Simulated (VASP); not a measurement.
Computed with LDA (Ceperley-Alder, Perdew-Zunger), VASP's LDA PAW potentials (set 64) (plane waves; VASP).

Input for VASP

**KPOINTS**
```
Automatic mesh
0
Gamma
7 7 4
0 0 0
```

**POSCAR**
```
Y(AlSi)2
1
    4.1111000000     0.0000000000     0.0000000000
   -2.0555500000     3.5603170000     0.0000000000
    0.0000000000     0.0000000000     6.4493800000
Si Al Y
2 2 1
Direct
  0.3333330000   0.6666670000   0.2599000000
  0.6666670000   0.3333330000   0.7401000000
  0.3333330000   0.6666670000   0.6444000000
  0.6666670000   0.3333330000   0.3556000000
  0.0000000000   0.0000000000   0.0000000000
```

**INCAR**
```
SYSTEM = Y(AlSi)2
PREC = Accurate
ENCUT = 300
EDIFF = 1E-6
NELM = 100
ALGO = Normal
LREAL = .FALSE.
LASPH = .TRUE.
ISMEAR = 0
SIGMA = 0.1
LMAXMIX = 4
LWAVE = .FALSE.
LCHARG = .FALSE.
ISIF = 2
```

POTCAR, in this order: Si Al Y_sv (LDA.64 set). Program: vasp_std.

Output

**OUTCAR**
```
 ion  position               nearest neighbor table
   1  0.333  0.667  0.260-   4 2.45   4 2.45   4 2.45   3 2.48   5 2.91   5 2.91   5 2.91
   2  0.667  0.333  0.740-   3 2.45   3 2.45   3 2.45   4 2.48   5 2.91   5 2.91   5 2.91
   3  0.333  0.667  0.644-   2 2.45   2 2.45   2 2.45   1 2.48   4 3.02   4 3.02   4 3.02   5 3.30
                             5 3.30   5 3.30
   4  0.667  0.333  0.356-   1 2.45   1 2.45   1 2.45   2 2.48   3 3.02   3 3.02   3 3.02   5 3.30
                             5 3.30   5 3.30
   5  0.000  0.000  0.000-   1 2.91   2 2.91   1 2.91   2 2.91   2 2.91   1 2.91   3 3.30   4 3.30
                             4 3.30   3 3.30   4 3.30   3 3.30
  LATTYP: Found a hexagonal cell.
 ALAT       =     4.1111000000
 C/A-ratio  =     1.5687723480
 Subroutine PRICEL returns:
 Original cell was already a primitive cell.
 Subroutine GETGRP returns: Found 12 space group operations
The static configuration has the point symmetry D_3d.
The dynamic configuration has the point symmetry D_3d.
 Subroutine INISYM returns: Found 12 space group operations
 Subroutine IBZKPT returns following result:
 Found     28 irreducible k-points:

 Following reciprocal coordinates:
            Coordinates               Weight
  0.000000  0.000000  0.000000      1.000000
  0.142857 -0.000000  0.000000      6.000000
...
```

File OSZICAR:
```
       N       E                     dE             d eps       ncg     rms          rms(c)
DAV:   1     0.464793366748E+02    0.46479E+02   -0.79972E+03   896   0.884E+02
DAV:   2    -0.278449912466E+02   -0.74324E+02   -0.73238E+02  1168   0.183E+02
DAV:   3    -0.305609325492E+02   -0.27159E+01   -0.26935E+01  1584   0.300E+01
DAV:   4    -0.305956608526E+02   -0.34728E-01   -0.34705E-01  1200   0.357E+00
DAV:   5    -0.305965364817E+02   -0.87563E-03   -0.87561E-03  1480   0.447E-01    0.271E+01
DAV:   6    -0.294187883150E+02    0.11777E+01   -0.34346E+00  1040   0.826E+00    0.201E+01
DAV:   7    -0.293323603099E+02    0.86428E-01   -0.20288E+00  1360   0.645E+00    0.382E+00
DAV:   8    -0.292833629367E+02    0.48997E-01   -0.33524E-01  1080   0.309E+00    0.899E-01
DAV:   9    -0.292825742504E+02    0.78869E-03   -0.19220E-02  1224   0.809E-01    0.360E-01
DAV:  10    -0.292825156731E+02    0.58577E-04   -0.10030E-03  1224   0.175E-01    0.144E-01
DAV:  11    -0.292824937266E+02    0.21946E-04   -0.15978E-04  1360   0.794E-02    0.555E-02
DAV:  12    -0.292824935790E+02    0.14760E-06   -0.14642E-05  1160   0.207E-02    0.186E-02
DAV:  13    -0.292824939429E+02   -0.36393E-06   -0.26962E-06  1048   0.114E-02
   1 F= -.29282494E+02 E0= -.29275000E+02  d E =-.149876E-01
```

OUTCAR:
```
------------------------ aborting loop because EDIFF is reached ----------------------------------------
  FORCE on cell =-STRESS in cart. coord.  units (eV):
  Direction    XX          YY          ZZ          XY          YZ          ZX
  --------------------------------------------------------------------------------------
  Total        1.0034042      1.0034041      1.0617951     -0.0000000      0.0000000      0.0000000
  in kB       17.0302806     17.0302802     18.0213203     -0.0000000      0.0000000      0.0000000
  external PRESSURE =      17.3606270 kB  Pullay stress =       0.0000000 kB
  volume of cell :       94.40
      direct lattice vectors                 reciprocal lattice vectors
     4.111100000  0.000000000  0.000000000     0.243243901  0.140436933  0.000000000
    -2.055550000  3.560317000  0.000000000     0.000000000  0.280873866  0.000000000
     0.000000000  0.000000000  6.449380000     0.000000000  0.000000000  0.155053664
  FREE ENERGIE OF THE ION-ELECTRON SYSTEM (eV)
  ---------------------------------------------------
  free  energy   TOTEN  =       -29.2824939429 eV

  energy  without entropy=      -29.2675063109  energy(sigma->0) =      -29.27500013
```
(Selected blocks of OUTCAR.)

File OUTCAR:
```
 val. band max:        6.7670399918   @ k =   0.1429  -0.0000   0.0000

 cond. band min:       6.7780370935   @ k =   0.2857   0.1429   0.5000


 Fermi energy:         6.7683955819

 k-point     1 :       0.0000    0.0000    0.0000
  band No.  band energies     occupation
      1     -35.6765      2.00000
      2     -15.9159      2.00000
      3     -15.8116      2.00000
      4     -15.8116      2.00000
      5      -4.6154      2.00000
      6      -1.8638      2.00000
      7       0.8535      2.00000
      8       4.2366      2.00000
      9       4.2366      2.00000
     10       6.3062      2.00000
     11       6.4520      1.99999
     12       6.4520      1.99999
     13       7.2827      0.00000
     14       7.2965      0.00000
     15       7.2965      0.00000
     16       7.5876      0.00000

 k-point     2 :       0.1429   -0.0000    0.0000
  band No.  band energies     occupation
      1     -35.6749      2.00000
      2     -15.9093      2.00000
      3     -15.8420      2.00000
      4     -15.8184      2.00000
      5      -4.3901      2.00000
      6      -1.7606      2.00000
      7       1.1140      2.00000
      8       3.0374      2.00000
      9       4.1151      2.00000
     10       4.9307      2.00000
     11       5.6468      2.00000
     12       6.1264      2.00000
     13       6.7670      1.01530
     14       7.8359      0.00000
     15       8.0044      0.00000
     16       8.1329      0.00000

 k-point     3 :       0.2857    0.0000    0.0000
  band No.  band energies     occupation
      1     -35.6712      2.00000
      2     -15.9094      2.00000
      3     -15.8943      2.00000
      4     -15.8337      2.00000
      5      -3.7475      2.00000
      6      -1.5241      2.00000
      7       1.3185      2.00000
      8       1.8515      2.00000
      9       3.2802      2.00000
     10       3.8461      2.00000
     11       4.8823      2.00000
     12       4.9786      2.00000
     13       5.9868      2.00000
...
```

At this cut-off the stress carries a Pulay error, which pulls relaxed volumes low.

The structure comes from a measured Al2YSi2 entry (P-3m1) of the Crystallography Open Database, whose conditions weren't checked. The cell was not relaxed at this level, and its volume differs by -5.9 % from the start's. The electron count is odd and the run is not spin-polarised, which forces a metal.
